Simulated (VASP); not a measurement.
Level of theory: PBEsol GGA, VASP's PBE PAW potentials (set 64) (plane waves; VASP 6.6.1).

VASP input:

**POSCAR**
```
WSe2
1
    3.2721900347     0.0000000000     0.0000000000
   -1.6360950173     2.8337993813     0.0000000000
    0.0000000000     0.0000000000    16.7372254560
W Se
1 2
Direct
  0.0000000000   0.0000000000   0.0000000000
  0.3333330000   0.6666670000   0.1000811781
  0.3333330000   0.6666670000   0.8999188219
```

**INCAR**
```
ALGO  =  Normal
CSHIFT  =  0.1
EDIFF  =  1E-7
ENCUT  =  400
GGA  =  PS
ISMEAR  =  0
LASPH  =  .True.
LCHARG  =  .False.
LMAXMIX  =  6
LOPTICS  =  .True.
LREAL  =  .False.
LWAVE  =  .False.
NBANDS  =  51
NEDOS  =  1001
NELM  =  100
PREC  =  Accurate
SIGMA  =  0.01
SYSTEM  =  WSe2
```

**KPOINTS**
```
Automatic mesh
0
G
 14 14 3
```

POTCAR, in this order: W_sv Se (PBE.64 set). Program: vasp_std.

Output of the run:

### OSZICAR
```
       N       E                     dE             d eps       ncg     rms          rms(c)
DAV:   1     0.179231060322E+03    0.17923E+03   -0.88356E+03  5144   0.361E+02
DAV:   2    -0.141084824328E+02   -0.19334E+03   -0.18445E+03  5742   0.134E+02
DAV:   3    -0.240892809875E+02   -0.99808E+01   -0.98369E+01  6044   0.302E+01
DAV:   4    -0.242354171713E+02   -0.14614E+00   -0.14609E+00  5648   0.382E+00
DAV:   5    -0.242383550647E+02   -0.29379E-02   -0.29377E-02  5888   0.531E-01    0.222E+01
DAV:   6    -0.234618819418E+02    0.77647E+00   -0.27854E+00  5700   0.530E+00    0.794E+00
DAV:   7    -0.233376317010E+02    0.12425E+00   -0.12031E+00  5203   0.261E+00    0.433E+00
DAV:   8    -0.232373766386E+02    0.10026E+00   -0.36479E-01  5583   0.168E+00    0.467E-01
DAV:   9    -0.232346939647E+02    0.26827E-02   -0.18608E-02  5954   0.390E-01    0.276E-01
DAV:  10    -0.232343892224E+02    0.30474E-03   -0.55990E-04  5784   0.749E-02    0.951E-02
DAV:  11    -0.232340902421E+02    0.29898E-03   -0.27558E-04  5496   0.571E-02    0.252E-02
DAV:  12    -0.232339442442E+02    0.14600E-03   -0.85386E-05  5797   0.244E-02    0.263E-02
DAV:  13    -0.232339582731E+02   -0.14029E-04   -0.22021E-05  5273   0.127E-02    0.974E-03
DAV:  14    -0.232340044512E+02   -0.46178E-04   -0.13834E-05  5295   0.938E-03    0.731E-03
DAV:  15    -0.232341044006E+02   -0.99949E-04   -0.25117E-06  5406   0.439E-03    0.305E-03
DAV:  16    -0.232341544482E+02   -0.50048E-04   -0.16315E-06  5685   0.308E-03    0.594E-03
DAV:  17    -0.232341978817E+02   -0.43434E-04   -0.62391E-07  5462   0.168E-03    0.279E-03
DAV:  18    -0.232342148573E+02   -0.16976E-04   -0.17846E-07  5078   0.985E-04    0.869E-04
DAV:  19    -0.232342191826E+02   -0.43253E-05   -0.25715E-08  5012   0.415E-04    0.416E-04
DAV:  20    -0.232342197197E+02   -0.53712E-06   -0.31754E-09  4984   0.153E-04    0.951E-05
DAV:  21    -0.232342197490E+02   -0.29276E-07   -0.10617E-10  4996   0.364E-05
   1 F= -.23234220E+02 E0= -.23234220E+02  d E =-.235975E-36
 imaginary and real dielectric function
```

**OUTCAR**
```
------------------------ aborting loop because EDIFF is reached ----------------------------------------
  FORCE on cell =-STRESS in cart. coord.  units (eV):
  Direction    XX          YY          ZZ          XY          YZ          ZX
  --------------------------------------------------------------------------------------
  Total        0.0002368      0.0002368     -0.0076080      0.0000000      0.0000000     -0.0000000
  in kB        0.0024444      0.0024444     -0.0785394      0.0000000      0.0000000     -0.0000000
  external PRESSURE =      -0.0245502 kB  Pullay stress =       0.0000000 kB
  volume of cell :      155.20
      direct lattice vectors                 reciprocal lattice vectors
     3.272190035  0.000000000  0.000000000     0.305605723  0.176441566  0.000000000
    -1.636095017  2.833799381  0.000000000     0.000000000  0.352883132  0.000000000
     0.000000000  0.000000000 16.737225456     0.000000000  0.000000000  0.059747059
 POSITION                                       TOTAL-FORCE (eV/Angst)
 -----------------------------------------------------------------------------------
      0.00000      0.00000      0.00000        -0.000000     -0.000000      0.000000
     -0.00000      1.88920      1.67508         0.000000      0.000000      0.005939
     -0.00000      1.88920     15.06214         0.000000      0.000000     -0.005939
 -----------------------------------------------------------------------------------
    total drift:                                0.001060     -0.000616      0.000000
  FREE ENERGIE OF THE ION-ELECTRON SYSTEM (eV)
  ---------------------------------------------------
  free  energy   TOTEN  =       -23.2342197490 eV

  energy  without entropy=      -23.2342197490  energy(sigma->0) =      -23.23421975

 plasma frequency squared (from intraband transitions) (eV^2)
  --------------------------------------------------------------------------------------
       0.000       0.000      -0.000
       0.000       0.000       0.000
      -0.000       0.000       0.000

 plasma frequency squared (from interband transitions, int dw w eps(2)(w)) (eV^2)
  --------------------------------------------------------------------------------------
     202.578       0.000       0.000      -0.000       0.000       0.000
       0.000       0.000     202.578       0.000       0.000      -0.000
       0.000      -0.000       0.000       0.000     205.090       0.000
```
(Selected blocks of OUTCAR.)

### OUTCAR
```
 val. band max:       -0.9043906173   @ k =   0.3571   0.2857   0.0000

 cond. band min:       0.8649144044   @ k =   0.2143   0.1429   0.0000


 Fermi energy:        -0.8174045715

 k-point     1 :       0.0000    0.0000    0.0000
  band No.  band energies     occupation
      1     -74.7937      2.00000
      2     -39.0560      2.00000
      3     -38.9065      2.00000
      4     -38.9065      2.00000
      5     -15.7288      2.00000
      6     -14.4370      2.00000
      7      -7.1485      2.00000
      8      -3.1735      2.00000
      9      -3.1735      2.00000
     10      -3.0926      2.00000
     11      -2.0120      2.00000
     12      -2.0119      2.00000
     13      -1.2583      2.00000
     14       2.2128      0.00000
     15       2.2128      0.00000
     16       2.4013      0.00000
     17       2.4013      0.00000
     18       3.5125      0.00000
     19       4.1641      0.00000
     20       4.4406      0.00000
     21       5.5964      0.00000
     22       7.0875      0.00000
     23       7.4930      0.00000
     24       8.5691      0.00000
     25       9.8859      0.00000
     26       9.8860      0.00000
     27      11.0747      0.00000
     28      11.4963      0.00000
     29      12.1527      0.00000
     30      12.1527      0.00000
     31      12.6452      0.00000
     32      13.3474      0.00000
     33      15.5803      0.00000
     34      15.7427      0.00000
     35      15.7427      0.00000
     36      16.2213      0.00000
     37      16.2213      0.00000
     38      16.3192      0.00000
     39      17.4972      0.00000
     40      18.0008      0.00000
     41      19.4253      0.00000
     42      19.4254      0.00000
     43      21.5828      0.00000
     44      21.5828      0.00000
     45      21.7211      0.00000
     46      21.7457      0.00000
     47      22.2813      0.00000
     48      22.3563      0.00000
     49      22.3563      0.00000
     50      22.6984      0.00000
     51      22.7007      0.00000
...
```

The band edges are the extremes on the 14 × 14 mesh, which misses the K point (1/3, 1/3, 0), where the valence band of this sheet peaks. So the printed edges don't settle the size of the gap or whether it is direct. The cell holds a wide vacuum, so values per volume refer to the whole cell. The dielectric response may not be converged in the k-mesh; for small gaps it tends to come out too large. Unless said otherwise, spin-orbit coupling is left out, though it shifts the bands of the heavy elements here.

The cell is a single sheet of WSe2 in the trigonal-prismatic (1H) form, with vacuum.
